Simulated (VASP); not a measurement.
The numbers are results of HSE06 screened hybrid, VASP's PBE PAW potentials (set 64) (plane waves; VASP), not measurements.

VASP input:

**POSCAR**
```
FO47Si24
1
   10.0113140830     0.0000000000     0.0000000000
   -5.0056570414     8.6700525770     0.0000000000
    0.0000000000     0.0000000000    10.9995283732
Si O F
24 47 1
Direct
  0.2679101605   0.2654821826   0.0000981912
  0.2367915719   0.9953375779   0.1590824548
  0.0090549732   0.2372809890   0.3336333370
  0.2517599208   0.2733508736   0.5155903308
  0.2360432092   0.0035373603   0.6681647194
  0.0016381951   0.2376204782   0.8392740270
  0.2543685622   0.7559041161   0.9939896509
  0.2383370211   0.5016641858   0.1656515143
  0.9997845021   0.7368203694   0.3315600542
  0.2597655156   0.7693309330   0.5027617341
  0.2211504043   0.5116619640   0.6773958853
  0.9961587607   0.7302328927   0.8285175789
  0.7626900169   0.2581374506   0.0043087242
  0.7389532704   0.0005430747   0.1707646798
  0.5092425454   0.2180773141   0.3166079815
  0.7680532610   0.2586189161   0.4948651229
  0.7412965589   0.0023818796   0.6656768093
  0.5028159368   0.2356082372   0.8339254434
  0.7615295346   0.7614220104   0.9992595541
  0.7433630864   0.4983975236   0.1601531554
  0.4978222281   0.7382298160   0.3367451452
  0.7620477894   0.7613970207   0.4994915536
  0.7343603662   0.4942442180   0.6607737373
  0.4994489313   0.7397618137   0.8328727710
  0.1471034351   0.2140684782   0.3925064274
  0.2943025471   0.4255201809   0.0603369328
  0.0794351239   0.3702165241   0.2289657410
  0.2137735960   0.1350808676   0.1069520540
  0.3848746177   0.0556294323   0.2495191376
  0.1370168909   0.2095831878   0.8932632391
  0.2464063004   0.4206341883   0.5664513340
  0.0681836756   0.3872454666   0.7501366379
  0.2008964835   0.1349553485   0.6133322948
  0.4271974077   0.2934902477   0.9378374558
  0.3705923202   0.0759864177   0.7715470102
  0.1275504940   0.7063493402   0.3976502387
  0.2724279538   0.9156603979   0.0446990430
  0.0798711370   0.8719364030   0.2291942870
  0.2067264955   0.6309923309   0.1036110318
  0.4172930815   0.7880637619   0.4432934580
  0.3709257847   0.5807877113   0.2697020188
  0.1208432734   0.6915474330   0.8901069182
  0.2915292230   0.9351083757   0.5561568807
  0.0785535371   0.8685278081   0.7286219137
  0.2008409060   0.6487642638   0.6173124491
  0.4182463104   0.7928369917   0.9351513639
  0.3693074549   0.5814780584   0.7682924079
  0.6472616864   0.1976504486   0.3811232772
  0.8063809544   0.4275886849   0.0560463619
  0.5838118752   0.3569789368   0.2141675050
  0.7028487264   0.1289641212   0.1119202310
  0.9332043894   0.2879135373   0.4431899234
  0.8777679907   0.0776449731   0.2714529309
  0.6334704962   0.2066799045   0.8970290455
  0.7860529390   0.4160307339   0.5538742134
  0.5778362174   0.3664839413   0.7282731477
  0.7072139634   0.1289045532   0.6022659303
  0.9199472411   0.2709537906   0.9526497278
  0.8788408679   0.0841130740   0.7657061761
  0.6275530956   0.7065722712   0.3972013749
  0.7909488234   0.9202297267   0.0648785637
  0.5795908682   0.8740172691   0.2356852739
  0.7084605035   0.6272544395   0.1020667279
  0.9204107950   0.7914915675   0.4347086915
  0.8725839475   0.5772475123   0.2669497898
  0.6259342354   0.7068142555   0.8973831923
  0.7946234501   0.9218235555   0.5626768107
  0.5825861796   0.8749226380   0.7310228425
  0.7060021096   0.6271607812   0.6023453066
  0.9173521939   0.7865420840   0.9316582476
  0.8697173108   0.5725205424   0.7625385541
  0.4331397682   0.3461112448   0.4888777236
```

**KPOINTS**
```
Automatic mesh
0
Gamma
1 1 1
0 0 0
```

INCAR:
```
# general
SYSTEM  =FO47Si24
PREC    =Normal
ENCUT   =400
LREAL   =Auto
LASPH   =.TRUE.
ISYM    =0

# electronic loop
EDIFF   =1E-5
NELM    =50
NELMIN  =4
ALGO    =Normal

# smearing
ISMEAR  =0
SIGMA   =0.05

# functional
GGA     =PE
LHFCALC =.TRUE.
AEXX    =0.25
HFSCREEN=0.2
PRECFOCK=Fast

# spin
ISPIN   =2
NUPDOWN =1

# ions
ISIF    =0

# output
LWAVE   =.FALSE.
LCHARG  =.FALSE.
LORBIT  =10
```

POTCAR, in this order: Si O F (PBE.64 set). Program: vasp_gam. Read from the step before: WAVECAR. The INCAR's line for the spin-polarised start is left out here.

The run wrote:

OUTCAR:
```
 ion  position               nearest neighbor table
   1  0.268  0.265  0.000-  34 1.63  26 1.63  28 1.63  30 1.64   6 3.09   2 3.10  18 3.11   8 3.11
 Subroutine IBZKPT returns following result:
 Found      1 irreducible k-points:

 Following reciprocal coordinates:
            Coordinates               Weight
  0.000000  0.000000  0.000000      1.000000
 Subroutine IBZKPT_HF returns following result:
   k-points           NKPTS =      1   k-points in BZ     NKDIM =      1   number of bands    NBANDS=    232
   number of dos      NEDOS =    301   number of ions     NIONS =     72
   total plane-waves  NPLWV = 135000
   dimension x,y,z NGX =    50 NGY =   50 NGZ =   54
   dimension x,y,z NGXF=   100 NGYF=  100 NGZF=  108
   ions per type =              24  47   1
   PREC   = normal    normal or accurate (medium, high low for compatibility)
   ISTART =      1    job   : 0-new  1-cont  2-samecut
   ICHARG =      0    charge: 1-file 2-atom 10-const
   ISPIN  =      2    spin polarized calculation?
   LNONCOLLINEAR =      F non collinear calculations
   LSORBIT =      F    spin-orbit coupling
   INIWAV =      1    electr: 0-lowe 1-rand  2-diag
   ENCUT  =  400.0 eV  29.40 Ry    5.42 a.u.  16.33 16.33 17.94*2*pi/ulx,y,z
   NELM   =     50;   NELMIN=  4; NELMDL=  0     # of ELM steps
   EDIFF  = 0.1E-04   stopping-criterion for ELM
   LREAL  =      T    real-space projection
   NLSPLINE    = F    spline interpolate recip. space projectors
   LMAXMIX     =    2 max onsite mixed and CHGCAR
   VOSKOWN=      0    Vosko Wilk Nusair interpolation
   EDIFFG = 0.1E-03   stopping-criterion for IOM
   NSW    =      0    number of steps for IOM
   NBLOCK =      1;   KBLOCK =      1    inner block; outer block
   IBRION =     -1    ionic relax: 0-MD 1-quasi-New 2-CG
   NFREE  =      0    steps in history (QN), initial steepest desc. (CG)
   ISIF   =      0    stress and relaxation
   ISYM   =      0    0-nonsym 1-usesym 2-fastsym
   TEIN   =    0.0    initial temperature
   TEBEG  =    0.0;   TEEND  =   0.0 temperature during run
   SMASS  =  -3.00    Nose mass-parameter (am)
   PSTRESS=    0.0 pullay stress
   NELECT =     385.0000    total number of electrons
   EFERMI =   0.00;   METHOD = LEGACY
   ISMEAR =     0;   SIGMA  =   0.05  broadening in eV -4-tet -1-fermi 0-gaus
   IALGO  =     38    algorithm
   LDIAG  =      T    sub-space diagonalisation (order eigenvalues)
   IMIX   =      1    mixing-type and parameters
     AMIX     =   0.40;   BMIX     =  1.00
     AMIX_MAG =   1.60;   BMIX_MAG =  1.00
     AMIN     =   0.10
   GGA     = PE    functional components
   VOSKOWN =     0    Vosko Wilk Nusair interpolation
   LHFCALC =     T    Hartree Fock is set to
   NKREDX  =     1    reduce k-point grid by
   AEXX    =    0.2500 exact exchange contribution
   HFSCREEN=    0.2000 screening length (either q_TF or 0.3 A-1)
   HFRCUT  =    0.0000 spherical cutoff for potential kernel
   AGGAX   =    0.7500 GGA exchange part
   ALDAC   =    1.0000 LDA correlation
   AGGAC   =    1.0000 GGA correlation
  energy-cutoff  :      400.00
  volume of cell :      954.74
      direct lattice vectors                 reciprocal lattice vectors
    10.011314083  0.000000000  0.000000000     0.099886987  0.057669777  0.000000000
    -5.005657041  8.670052577  0.000000000     0.000000000  0.115339554  0.000000000
     0.000000000  0.000000000 10.999528373     0.000000000  0.000000000  0.090912989
 k-point     1 :   0.0000 0.0000 0.0000  plane waves:    8688
 maximum number of plane-waves:      8688
```

OSZICAR:
```
       N       E                     dE             d eps       ncg     rms          rms(c)
DAV:   1    -0.695513388165E+03   -0.69551E+03   -0.11957E+01  1008   0.880E+00    0.152E+01
DAV:   2    -0.695606832462E+03   -0.93444E-01   -0.46056E-01  1056   0.148E+00    0.111E+01
DAV:   3    -0.695569107581E+03    0.37725E-01   -0.49349E-02  1072   0.489E-01    0.665E+00
DAV:   4    -0.695561701569E+03    0.74060E-02   -0.15661E-02  1064   0.241E-01    0.379E+00
DAV:   5    -0.695559410485E+03    0.22911E-02   -0.16493E-03  1072   0.100E-01    0.213E+00
DAV:   6    -0.695558624776E+03    0.78571E-03   -0.51444E-04  1064   0.657E-02    0.121E+00
DAV:   7    -0.695558401409E+03    0.22337E-03   -0.12850E-04  1072   0.353E-02    0.689E-01
DAV:   8    -0.695558335104E+03    0.66305E-04   -0.39195E-05   800   0.204E-02    0.393E-01
DAV:   9    -0.695558318721E+03    0.16383E-04   -0.18242E-05   688   0.134E-02    0.223E-01
DAV:  10    -0.695558316232E+03    0.24887E-05   -0.57316E-06   600   0.692E-03
   1 F= -.69555832E+03 E0= -.69555832E+03  d E =-.560325E-11  mag=     1.0000
```

**OUTCAR**
```
------------------------ aborting loop because EDIFF is reached ----------------------------------------
  volume of cell :      954.74
      direct lattice vectors                 reciprocal lattice vectors
    10.011314083  0.000000000  0.000000000     0.099886987  0.057669777  0.000000000
    -5.005657041  8.670052577  0.000000000     0.000000000  0.115339554  0.000000000
     0.000000000  0.000000000 10.999528373     0.000000000  0.000000000  0.090912989
 POSITION                                       TOTAL-FORCE (eV/Angst)
 -----------------------------------------------------------------------------------
      1.35322      2.30174      0.00108        -0.033286     -0.040505     -0.010514
     -2.61172      8.62963      1.74983         0.070324      0.028881     -0.021784
     -1.09710      2.05724      3.66981        -0.103652      0.014606     -0.067448
      1.15215      2.36997      5.67125         0.112470      0.105145     -0.065183
      2.34540      0.03067      7.34950         0.058165      0.010928     -0.034325
     -1.17305      2.06018      9.23162        -0.023705     -0.052200     -0.000820
     -1.23723      6.55373     10.93342         0.027891      0.086055     -0.071666
     -0.12509      4.34945      1.82209        -0.016313     -0.021881     -0.005192
      6.32089      6.38827      3.64700        -0.016180      0.029175      0.006152
     -1.25041      6.67014      5.53014         0.012734      0.052733      0.033892
     -0.34720      4.43614      7.45104         0.011625     -0.071896      0.006760
      6.31756      6.33116      9.11330        -0.011604      0.080299      0.044638
      6.34338      2.23807      0.04739         0.113313      0.036271     -0.047317
      7.39517      0.00471      1.87833         0.047569     -0.032185     -0.009196
      4.00657      1.89074      3.48254         0.315851     -0.253346     -0.363614
      6.39466      2.24224      5.44328        -0.099223     -0.074721     -0.008264
      7.40943      0.02065      7.32213        -0.042507     -0.044281      0.071508
      3.85447      2.04274      9.17279        -0.057252     -0.027080     -0.027718
      3.81249      6.60157     10.99138        -0.027776     -0.017240     -0.043317
      4.94723      4.32113      1.76161        -0.102930     -0.030211      0.084809
      1.28853      6.40049      3.70404         0.050721     -0.028133      0.024612
      3.81781      6.60135      5.49417        -0.046296     -0.023306     -0.017421
      4.87790      4.28512      7.26820         0.005727      0.026656      0.012332
      1.29715      6.41377      9.16121         0.104121      0.013982     -0.021251
      0.40115      1.85598      4.31739        -0.162384      0.214065      0.375049
      0.81635      3.68928      0.66368        -0.125533     -0.266455      0.218898
     -1.05793      3.20980      2.51852         0.389519      0.024220      0.202028
      1.46399      1.17116      1.17642         0.272864     -0.019245     -0.241418
      3.57464      0.48231      2.74459        -0.235601      0.336912     -0.126834
      0.32262      1.81710      9.82547        -0.089098      0.282517      0.228813
      0.36130      3.64692      6.23070         0.020071     -0.138673      0.293912
     -1.25581      3.35744      8.25115         0.371901     -0.002252      0.033517
      1.33570      1.17007      6.74637         0.339296      0.125169     -0.268331
      2.80770      2.54458     10.31577        -0.146590     -0.239908     -0.129690
      3.32975      0.65881      8.48665        -0.171394      0.341337     -0.185903
     -2.25879      6.12409      4.37397        -0.126213      0.303407      0.159974
     -1.85612      7.93882      0.49167        -0.092893     -0.248371      0.241461
     -3.56500      7.55973      2.52103         0.303609     -0.017524      0.119538
     -1.08893      5.47074      1.13967         0.276341     -0.071217     -0.186580
      0.23288      6.83255      4.87602        -0.145168     -0.230583     -0.174343
      0.80623      5.03546      2.96660        -0.199540      0.203498     -0.113578
     -2.25185      5.99575      9.79076        -0.127129      0.276114      0.165846
     -1.76224      8.10744      6.11746        -0.130111     -0.343259      0.167910
     -3.56113      7.53018      8.01450         0.218442     -0.086542      0.173346
     -1.23681      5.62482      6.79015         0.292787     -0.039710     -0.202960
      0.21853      6.87394     10.28622        -0.145636     -0.258556     -0.190198
      0.78657      5.04145      8.45085        -0.247267      0.300582     -0.142690
      5.49057      1.71364      4.19218        -0.234782      0.275170      0.142582
      5.93257      3.70722      0.61648        -0.239628     -0.319666      0.209290
      4.05781      3.09503      2.35574         0.365026      0.061781      0.227217
      6.39089      1.11813      1.23107         0.340007     -0.018858     -0.200254
      7.90141      2.49623      4.87488        -0.119738     -0.184269     -0.245861
      8.39895      0.67319      2.98585        -0.179721      0.217036     -0.202562
      5.30730      1.79193      9.86690        -0.132725      0.176110      0.195687
      5.78692      3.60701      6.09236        -0.121848     -0.206643      0.131669
      3.95041      3.17744      8.01066         0.351387     -0.029113      0.122278
      6.43489      1.11761      6.62464         0.364490      0.035392     -0.242266
      7.85358      2.34918     10.47870        -0.261563     -0.082334     -0.283599
      8.37731      0.72926      8.42241        -0.158098      0.196667     -0.103344
      2.74577      6.12602      4.36903        -0.243039      0.248746      0.200672
      3.31208      7.97844      0.71363        -0.210156     -0.244550      0.191057
      1.42744      7.57778      2.59243         0.332135     -0.036924      0.141025
      3.95280      5.43833      1.12269         0.346320     -0.011212     -0.198938
      5.25259      6.86227      4.78159        -0.085858     -0.274602     -0.192879
      5.84621      5.00477      2.93632        -0.151585      0.262190     -0.081756
      2.72835      6.12812      9.87079        -0.102413      0.283536      0.185354
      3.34089      7.99226      6.18918        -0.149446     -0.264712      0.154582
      1.45289      7.58563      8.04091         0.276908     -0.072068      0.185691
      3.92866      5.43752      6.62551         0.324826     -0.003758     -0.191239
      5.24674      6.81936     10.24780        -0.127602     -0.220929     -0.088336
      5.84117      4.96378      8.38756        -0.171628      0.241783     -0.140195
      2.60378      3.00080      5.37742        -0.701328     -0.242048      0.196685
 -----------------------------------------------------------------------------------
    total drift:                                0.011828     -0.016921      0.110924
  FREE ENERGIE OF THE ION-ELECTRON SYSTEM (eV)
  ---------------------------------------------------
  free  energy   TOTEN  =      -695.5583162322 eV

  energy  without entropy=     -695.5583162322  energy(sigma->0) =     -695.55831623

  exchange ACFDT corr.  =         0.00000000  see jH, gK, PRB 81, 115126

 total charge

# of ion       s       p       d       tot
------------------------------------------
    1        0.642   0.974   0.000   1.615
    2        0.646   0.984   0.000   1.630
    3        0.642   0.971   0.000   1.613
    4        0.645   0.980   0.000   1.625
    5        0.642   0.974   0.000   1.616
    6        0.646   0.990   0.000   1.636
    7        0.648   0.992   0.000   1.640
    8        0.642   0.977   0.000   1.619
    9        0.642   0.979   0.000   1.622
   10        0.642   0.973   0.000   1.615
   11        0.647   0.992   0.000   1.640
   12        0.642   0.977   0.000   1.619
   13        0.647   0.986   0.000   1.633
   14        0.639   0.967   0.000   1.605
   15        0.712   0.887   0.000   1.598
   16        0.644   0.978   0.000   1.622
...
```
(Selected blocks of OUTCAR.)

This is a single-point run: the electronic loop converged, the ions were held fixed, and forces of up to 0.77 eV/Å remain. The supercell is sampled at Γ alone, which is coarse: total energies, pressure and levels can be off, energies of defects by several tenths of an eV. The run has a spin-polarised start.

The cell is a supercell of α-quartz (SiO₂) with a neutral defect, F_O3: one fluorine in place of an oxygen. The cell's shape comes from a PBE relaxation.
